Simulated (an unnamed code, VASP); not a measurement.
# Cross-check of SnTeS between VASP and the unnamed code, part 2 of 2

Aim: how closely do two programs agree when they are given the same cell, functional and k mesh? The cell is taken from a series of runs on this material, whose earlier steps may have relaxed, scaled, displaced or heated it; both programs get it as it stands.

VASP 6.6.1 and the unnamed code.

So far: Set-up; VASP: zone-centre phonons, PBE, pair 1.

## 3. The unnamed code: zone-centre phonons, PBE, pair 1

Level of this step: the unnamed code beside VASP: Kohn-Sham DFT, plane waves, PBE (unnamed code).

The unnamed code runs on its PAW soft_1 files.

The same cell, functional, mesh and smearing now go to the unnamed code, which takes its cutoff from its data sets.

Input file input.yaml:

```yaml
crystal:
  lattice:
    - [3.9729930666, 0.0, 0.0]
    - [-1.9864965333, 3.3732479654, 0.0]
    - [0.0, 0.0, 30.0]
  atoms:
    - { symbol: Sn, position: [0.0014629568, 0.0029259137, 0.3373057017] }
    - { symbol: S, position: [0.3341597665, 0.6683195329, 0.3843687292] }
    - { symbol: Te, position: [0.6643772767, 0.3287545534, 0.2749922357] }
  periodic: [true, true, false]
kpoints:
  mp_grid: { grid: [12, 12, 1] }
hamiltonian:
  xc: pbe
  pseudopotentials: { kind: paw, paw: { folder: soft_1 } }
scf:
  occupations: { method: methfessel_paxton, width: 0.2 }
output:
  eigenvalues: true
phonons:
  method: dfpt
```

On the command line:

```
$ dft run input.yaml --threads 8 --pin off --max-ram 16384MiB --backend cpu --events-out ev --progress --plain --runs-dir out
```

Numbers of over 12 decimals in the logs are rounded to 6 here.

Output:

```text
zone centre: on kpoints.mp_grid the ground state, and the responses unless they are solved on pairs of k-points, stand on 43 of the mesh's 144 k-points, reduced under 2 symmetry operations, with k and −k counted as one. Each operation leaves every solved displacement unchanged or reverses it
Engine: dft, aarch64-unknown-linux-gnu
Pseudopotentials: kind: paw
Pseudopotential: Sn, paw, valence charge 14, recommended cutoff 420 eV (normal), soft_1/Sn.paw
Pseudopotential: S, paw, valence charge 6, recommended cutoff 420 eV (normal), soft_1/S.paw
Pseudopotential: Te, paw, valence charge 16, recommended cutoff 420 eV (normal), soft_1/Te.paw
Functional definition: PBE
  parameter kappa = 0.804
  parameter beta = 0.066725
  exchange = pbe_x(kappa = kappa, mu = beta*pi^2/3)
  correlation = pbe_c(beta = beta)
Crystal: 3 atoms, lattice volume = 402.057 Å³
Basis set: ecut = 420 eV, 7945 PW (Γ), exchange–correlation on 54×54×432 points (8 copies of the dense FFT grid, shifted against one another)
Bands: 22, of which v1, the nominal top of the filled ones, is band 18 counted from 1 (17 counted from 0)
Symmetry: 2 space group operations
k-points: 43 of 144 (time reversal used)
Non-local potential: Sn, projectors of the file, l = 0: 2, l = 1: 2, l = 2: 2, l = 3: 1
Non-local potential: S, projectors of the file, l = 0: 2, l = 1: 2, l = 2: 1
Non-local potential: Te, projectors of the file, l = 0: 2, l = 1: 2, l = 2: 2, l = 3: 1
PAW form: soft (Blöchl's): semilocal exchange-correlation on the pseudo side does not see the compensation charge
PAW one-centre angular grid: Sn, 590 points (default); XC on 64 Gauss nodes
PAW one-centre angular grid: S, 110 points (default); XC on 64 Gauss nodes
PAW one-centre angular grid: Te, 590 points (default); XC on 64 Gauss nodes
Initial density: superposition of atomic densities (neutral atoms: chi_scale 0, normalization atom)
Initial wavefunctions: pseudopotential atomic-orbital guess
Functional: x = pbe(κ = 0.804, μ = 0.219515), c = pbe(β = 0.066725)
SCF iter   1: F=—  HF=-13907.184136 eV  |F-HF|=—  |Δ(HF+E_count)|=         —  Δρ=1.38e-2  dr2=1.68e0  ethr=3.10e-3  ⟨swp⟩=14.2  Hψ=7772  notcnv=0
preconditioner: auto → LDOS  [metal: Δε(μ)=0.028 eV  Ē_g=8.775 eV  σ=0.200 eV  W_gap=0.12  n_scr=16 (ndim 8)  ℏωp=7.4 eV  f_vac=0.754  D(μ)=1.21/eV (n_scr^D=6)  β→1.0]
SCF iter   2: F=—  HF=-13906.974192 eV  |F-HF|=—  |Δ(HF+E_count)|=   2.10e-1  S|Δr|=    0.00e0  Δρ=8.85e-3  dr2=1.05e0  ethr=3.10e-3  ⟨swp⟩=5.0  Hψ=2586  notcnv=0
SCF iter   3: F=—  HF=-13906.835950 eV  |F-HF|=—  |Δ(HF+E_count)|=   1.38e-1  S|Δr|=    0.00e0  Δρ=1.36e-3  dr2=3.07e-2  ethr=2.92e-3  ⟨swp⟩=2.8  Hψ=1476  notcnv=0
SCF iter   4: F=—  HF=-13906.836887 eV  |F-HF|=—  |Δ(HF+E_count)|=   9.38e-4  S|Δr|=    0.00e0  Δρ=6.37e-4  dr2=3.57e-3  ethr=8.52e-5  ⟨swp⟩=2.8  Hψ=1782  notcnv=0
SCF iter   5: F=—  HF=-13906.836083 eV  |F-HF|=—  |Δ(HF+E_count)|=   8.04e-4  S|Δr|=    0.00e0  Δρ=1.20e-4  dr2=7.91e-5  ethr=9.92e-6  ⟨swp⟩=2.7  Hψ=1685  notcnv=0
SCF iter   6: F=—  HF=-13906.836142 eV  |F-HF|=—  |Δ(HF+E_count)|=   5.83e-5  S|Δr|=    0.00e0  Δρ=3.52e-5  dr2=1.39e-5  ethr=2.20e-7  ⟨swp⟩=3.6  Hψ=2015  notcnv=0
SCF iter   7: F=—  HF=-13906.836148 eV  |F-HF|=—  |Δ(HF+E_count)|=   6.16e-6  S|Δr|=    0.00e0  Δρ=9.15e-6  dr2=5.87e-7  ethr=3.86e-8  ⟨swp⟩=3.3  Hψ=1655  notcnv=0
SCF iter   8: F=—  HF=-13906.836196 eV  |F-HF|=—  |Δ(HF+E_count)|=   4.83e-5  S|Δr|=    0.00e0  Δρ=2.83e-6  dr2=5.69e-8  ethr=1.63e-9  ⟨swp⟩=3.4  Hψ=2077  notcnv=0
SCF iter   9: F=—  HF=-13906.836196 eV  |F-HF|=—  |Δ(HF+E_count)|=   9.14e-8  S|Δr|=    0.00e0  Δρ=7.83e-7  dr2=2.69e-9  ethr=1.58e-10  ⟨swp⟩=3.6  Hψ=2010  notcnv=0
SCF iter  10: F=—  HF=-13906.836196 eV  |F-HF|=—  |Δ(HF+E_count)|=   2.82e-8  S|Δr|=    0.00e0  Δρ=2.32e-7  dr2=1.70e-10  ethr=7.46e-12  ⟨swp⟩=3.3  Hψ=2064  notcnv=0
SCF iter  11: F=-13906.836196 eV  HF=-13906.836196 eV  |F-HF|=5.06e-10  |Δ(HF+E_count)|=   5.25e-9  S|Δr|=    0.00e0  Δρ=4.67e-8  dr2=9.37e-12  ethr=1.00e-12  ⟨swp⟩=13.0  Hψ=8269  notcnv=0
SCF 1 converged in 11 iterations: F = -13906.836196 eV  dr2 = 9.37e-12
  greatest PAW one-centre occupation: 0.998 electrons in one spin orbital (limit 2), on the Te atom at site 2 (counted from 0), in its partial waves of l = 2
DFPT response loops at Γ: preconditioner auto → none (partly filled bands, converged f_vac=0.759); β = 0.50; Broyden in place of MSR1
SCF converged after 11 iterations
Stability not checked: this state was not tested for a lower state beside it, because cold or Methfessel-Paxton smearing, or corrected tetrahedra, fill the levels in a way that the test cannot read (fill_not_monotonic; see scf.lower_state_search)
Free energy (F): -13906.836196 eV
Harris-Foulkes:  -13906.836196 eV  (|F-HF|=5.06e-10)
Internal energy: -13906.835274 eV  (E = F + TS)
E sigma→0 (E₀):  -13906.835966 eV
Entropy (-TS):   -0.000922 eV (-0.307 meV/atom)
Fermi energy:    -5.303298 eV
--- Per-component energies (eV) ---
  E_band       = -856.012929
  E_kinetic    = 443.209575
  E_local      = -54983.882615  (includes V_loc(G=0)·N_el)
  E_nonlocal   = 245.252757
  E_hartree    = 27216.347545
  E_xc         = -334.993403
  E_vxc        = -261.958053  (∫ρ·V_xc dr)
  E_paw        = -9650.680877  (= ΣΔE_a)
  E_vpaw       = -731.330055  (= ΣTr[D̂ρ^β])
  E_aug_tail   = 0.000387  (compensation charges beyond the density's cutoff)
  E_ewald      = 23157.911356
  E_smearing   = -0.000922  (= −TS)
  E_closure    = 0.000000  (closes the sum)
  Σ components = -13906.836196   (vs F -13906.836196, Δ=0.00e0)
--- Band table (eV; the first three rows and the last of 43) ---
  k-point 0: bands = [... 14 lower, -7.1430, -7.0309, -5.2298, -5.0849, -4.8687, -2.4618, -1.7542, -1.6170]
  k-point 1: bands = [... 14 lower, -7.2689, -7.0252, -5.6927, -5.3043, -4.5186, -2.2397 (-2.2397°), -1.6003, -1.5961]
  k-point 2: bands = [... 14 lower, -7.5344, -6.9779, -6.6523, -5.4901, -4.2240, -2.3607, -1.2472, -1.0424]
  k-point 42: bands = [... 14 lower, -9.0939, -8.2742, -7.1104, -6.4018, -4.3787, -1.5043, -0.7894, -0.3728]
  ° read free of the cell's end (the report's vacuum.weakly_bound_levels)
--- Phonons (Γ-DFPT): 9 representative perturbations + reference, on 43 of 144 k-points (Σ response iterations 39) ---
  k mesh reduced under 2 symmetry operations, with k and −k counted as one. Each operation leaves every solved displacement unchanged or reverses it
  ASR residual: 8.275e-5 → 0.000e0 eV/Å²; symmetrization residual: 1.789e-5 eV/Å²
  ASR residual per site (eV/Å²): 8.27e-5 2.56e-5 2.29e-5
  Γ frequencies (cm⁻¹): 0.00 0.00 0.00 81.29 87.51 136.18 145.97 156.35 278.93
  non-analytic LO–TO correction: not included (Born effective charges unavailable; polar crystals: no LO–TO splitting at Γ)
```

It took 2.1 min on 8 threads of Arm Neoverse N1, shared host; peak memory 1.9 GiB.

In the SCF lines HF is the Harris–Foulkes energy and dr2 the Hartree energy of the density residual, in eV; the loop may stop once dr2 is under the threshold and the program's other checks hold. Hψ counts applications of the Hamiltonian.

## 4. Side by side

Known differences besides the potentials themselves: the unnamed code cuts the interaction across the vacuum, VASP repeats the sheet without a dipole correction; the data sets hold 36 valence electrons in the unnamed code (on its PAW soft_1 files) and 26 in VASP; the cutoff is 420 eV in the unnamed code and 500 eV in VASP. Total energies have different zeros and are not compared.

Compared:

```csv
quantity,unnamed code,VASP,difference
optical mode 1 (cm⁻¹),81.3,81.7,-0.46 %
optical mode 2 (cm⁻¹),87.5,87.9,-0.44 %
optical mode 3 (cm⁻¹),136.2,136.8,-0.44 %
optical mode 4 (cm⁻¹),146.0,144.4,+1.07 %
optical mode 5 (cm⁻¹),156.3,154.8,+1.02 %
optical mode 6 (cm⁻¹),278.9,279.3,-0.14 %
```

Modes are paired by rising frequency, not by their patterns, so a pair may set unlike modes beside each other; they are those without the splitting of longitudinal modes. Where the cell holds vacuum, a pressure given here is an average over it and none of the material.

## 5. VASP: zone-centre phonons, PBE, pair 2

Second derivatives magnify differences that forces hide, and they need a tight electronic threshold.

Input file INCAR:

```
SYSTEM = SnTeS
PREC = Accurate
ENCUT = 500
EDIFF = 1E-08
NELM = 120
ISMEAR = 1
SIGMA = 0.2
LREAL = .FALSE.
ALGO = Normal
GGA = PE
NBANDS = 19
LORBIT = 11
LWAVE = .FALSE.
LCHARG = .FALSE.
ISIF = 2
IBRION = 8
LASPH = .TRUE.
GGA_COMPAT = .FALSE.
NELMDL = -8
KPAR = 2
```

Input file POSCAR:

```
SnTeS
1.0
    3.8950912418      0.0000000000      0.0000000000
   -1.9475456209      3.4407129248      0.0000000000
    0.0000000000      0.0000000000     30.0000000000
Sn S Te
1 1 1
Direct
    0.9982232504      0.9964465009      0.3373037825
    0.3329864255      0.6659728511      0.3843699925
    0.6687903240      0.3375806480      0.2749928917
```

Input file KPOINTS:

```
Automatic mesh
0
Gamma
12 12 1
0 0 0
```

The projector-augmented-wave data sets are Sn_d, S and Te (PBE family, release 64).

On the command line:

```
$ mpirun -np 2 vasp_std
```

Output:

```text
[... set-up lines as in an earlier step ...]
 entering main loop
       N       E                     dE             d eps       ncg     rms          rms(c)
DAV:   1     0.168287714476E+03    0.16829E+03   -0.10039E+04  1978   0.975E+02
DAV:   2     0.834734609616E+01   -0.15994E+03   -0.15631E+03  2152   0.212E+02
DAV:   3    -0.112514769046E+02   -0.19599E+02   -0.19489E+02  2152   0.836E+01
DAV:   4    -0.118598090916E+02   -0.60833E+00   -0.60696E+00  2378   0.176E+01
[...]
DAV:  32    -0.115281008884E+02   -0.25346E-07    0.31086E-10  1652   0.346E-05    0.226E-05
DAV:  33    -0.115281008991E+02   -0.10663E-07    0.35053E-10  1642   0.290E-05    0.127E-05
DAV:  34    -0.115281009033E+02   -0.41914E-08    0.39973E-10  1456   0.150E-05
   1 F= -.11528101E+02 E0= -.11527729E+02  d E =-.111615E-02
 Linear response reoptimize wavefunctions to high precision
DAV:   1    -0.115281009053E+02   -0.20000E-08    0.40381E-10  1614   0.920E-06
DAV:   2    -0.115281009053E+02    0.30923E-10    0.40439E-10  1141   0.392E-06
 Linear response DOF=           9
 Linear response progress:
[...]
RMM:  11    -0.432938462427E-01   -0.14663E-07   -0.54064E-08  3392   0.236E-05    0.394E-06
RMM:  12    -0.432938665345E-01   -0.20292E-07   -0.11530E-08  3651   0.907E-06    0.244E-06
RMM:  13    -0.432938730946E-01   -0.65601E-08    0.80639E-09  3111   0.687E-06    0.131E-06
 first order change of Fermi-energy   0.54658E-01
 force on displaced ion       3 direction 2 :  -0.000  -1.990  -0.004
 Linear response progress:
  Degree of freedom:   9/  9
       N       E                     dE             d eps       ncg     rms          rms(c)
RMM:   1    -0.766410430272E-01   -0.76641E-01    0.41263E-02  3723   0.100E+00
RMM:   2    -0.762014361799E-01    0.43961E-03   -0.19031E-03  3102   0.218E-01    0.933E-02
RMM:   3    -0.761078769763E-01    0.93559E-04   -0.17366E-04  3062   0.739E-02    0.620E-02
RMM:   4    -0.762193348928E-01   -0.11146E-03   -0.53063E-05  2959   0.383E-02    0.307E-02
[...]
RMM:  15    -0.761990337036E-01   -0.62011E-07    0.18191E-08  3321   0.651E-05    0.136E-05
RMM:  16    -0.761990173615E-01    0.16342E-07    0.52034E-08  3463   0.227E-05    0.699E-06
RMM:  17    -0.761990120193E-01    0.53421E-08   -0.41519E-08  3226   0.286E-05    0.414E-06
 first order change of Fermi-energy  -0.75379E+00
 force on displaced ion       3 direction 3 :  -0.000  -0.004  -4.728
 Linear response finished
```

From OUTCAR (step 5):

```text
  Total       -0.3894701     -0.5867912      0.0027858      0.0000000      0.0018698      0.0000000
  in kB       -1.5520204     -2.3383355      0.0111011      0.0000000      0.0074511      0.0000000
  external PRESSURE =      -1.2930849 kB  Pullay stress =       0.0000000 kB

 POSITION                                       TOTAL-FORCE (eV/Angst)
 -----------------------------------------------------------------------------------
      1.94755      3.42849     10.11911        -0.000000     -0.001534     -0.002131
     -0.00000      2.29142     11.53110         0.000000      0.001582      0.008101
      1.94755      1.16152      8.24979        -0.000000     -0.000048     -0.005971
 -----------------------------------------------------------------------------------
    total drift:                               -0.000059     -0.000559     -0.000906

[... 1 part as in an earlier step ...]

[... 1 further part left out ...]
```

## 6. The unnamed code: zone-centre phonons, PBE, pair 2

The same cell, functional, mesh and smearing now go to the unnamed code, which takes its cutoff from its data sets.

The cell is taken from a series of runs on this material, whose earlier steps may have relaxed, scaled, displaced or heated it; both programs get it as it stands.

input.yaml, the sections that differ from step 3:

```yaml
crystal:
  lattice:
    - [3.8950912418, 0.0, 0.0]
    - [-1.9475456209, 3.4407129248, 0.0]
    - [0.0, 0.0, 30.0]
  atoms:
    - { symbol: Sn, position: [-0.0017767496, -0.0035534991, 0.3373037825] }
    - { symbol: S, position: [0.3329864256, 0.6659728511, 0.3843699925] }
    - { symbol: Te, position: [0.668790324, 0.337580648, 0.2749928917] }
  periodic: [true, true, false]
# kpoints, hamiltonian, scf, output, phonons: as in step 3
```

On the command line:

```
$ dft run input.yaml --threads 8 --pin off --max-ram 16384MiB --backend cpu --events-out ev --progress --plain --runs-dir out
```

Output:

```text
[...]
Crystal: 3 atoms, lattice volume = 402.057 Å³
Basis set: ecut = 420 eV, 7945 PW (Γ), exchange–correlation on 54×54×432 points (8 copies of the dense FFT grid, shifted against one another)
Bands: 22, of which v1, the nominal top of the filled ones, is band 18 counted from 1 (17 counted from 0)
Symmetry: 2 space group operations
k-points: 43 of 144 (time reversal used)
[...]
k-point 2: bands = [... 14 lower, -7.4443, -7.0374, -6.6781, -5.3099, -4.1981, -2.2858, -1.1289, -1.1203]
  k-point 42: bands = [... 14 lower, -9.1340, -8.2087, -7.1115, -6.4252, -4.4680, -1.5307, -0.8544, -0.4924]
  ° read free of the cell's end (the report's vacuum.weakly_bound_levels)
[...]
ASR residual: 2.874e-5 → 0.000e0 eV/Å²; symmetrization residual: 1.336e-5 eV/Å²
  ASR residual per site (eV/Å²): 2.87e-5 1.94e-5 1.82e-5
  Γ frequencies (cm⁻¹): 0.00 0.00 0.00 80.44 88.12 135.70 145.54 157.12 278.91
[...]
[key lines of the parts left out:]
SCF converged after 12 iterations
Free energy (F): -13906.836258 eV
Fermi energy:    -5.303088 eV
```

Wall time 2 min (8 threads of Arm Neoverse N1, shared host); peak memory 1.9 GiB.

## 7. Comparison

What differs besides the data sets and the points named for the pairs above, as far as they apply: the data sets hold 36 valence electrons in the unnamed code (on its PAW soft_1 files) and 26 in VASP. Total energies have different zeros and are not compared.

Compared:

```csv
quantity,unnamed code,VASP,difference
optical mode 1 (cm⁻¹),80.4,80.5,-0.07 %
optical mode 2 (cm⁻¹),88.1,88.2,-0.05 %
optical mode 3 (cm⁻¹),135.7,136.1,-0.32 %
optical mode 4 (cm⁻¹),145.5,144.1,+1.00 %
optical mode 5 (cm⁻¹),157.1,155.3,+1.15 %
optical mode 6 (cm⁻¹),278.9,279.2,-0.12 %
```

Modes are paired by rising frequency, not by their patterns, so a pair may set unlike modes beside each other; they are those without the splitting of longitudinal modes. Where the cell holds vacuum, a pressure given here is an average over it and none of the material.

## 8. What came out

```yaml
r_m_s_difference_of_the_optical_zone_centre_modes_each_program_s_sorted_by_frequency_zone_centre_phonons_pbe_pair_1: 0.97 cm⁻¹
difference_in_optical_mode_4_zone_centre_phonons_pbe_pair_1: +1.1 %
r_m_s_difference_of_the_optical_zone_centre_modes_each_program_s_sorted_by_frequency_zone_centre_phonons_pbe_pair_2: 0.96 cm⁻¹
difference_in_optical_mode_5_zone_centre_phonons_pbe_pair_2: +1.2 %
```

In words: The r.m.s. difference of the optical zone-centre modes, each program's sorted by frequency is 0.97 cm⁻¹ (zone-centre phonons, PBE, pair 1). The data sets hold unlike numbers of valence electrons (36 in the unnamed code and 26 in VASP), so part of the differences may come from the potentials. Among the rows given in per cent, the largest difference of the zone-centre phonons, PBE, pair 1 pair is in optical mode 4, +1.1 %. Among the rows given in per cent, the largest difference of the zone-centre phonons, PBE, pair 2 pair is in optical mode 5, +1.2 %. Such differences can come from data sets, numerical settings and the points named under the comparisons, not from the functional's error against experiment.

[Lines on the potential files, build, host, timing and source positions are cut from VASP's logs without a mark.]

[Logs are printed without paths, hosts, clocks, repeated set-up lines and the standing remarks that a program may print on its own settings, such as how far it seeks lower states.]

[Hosts, paths, dates, database ids (printed as entryN), source tags and the programs' standing remarks are cut or masked in the printed files.]

[VASP runs that did not converge can be left out without a line of their own.]
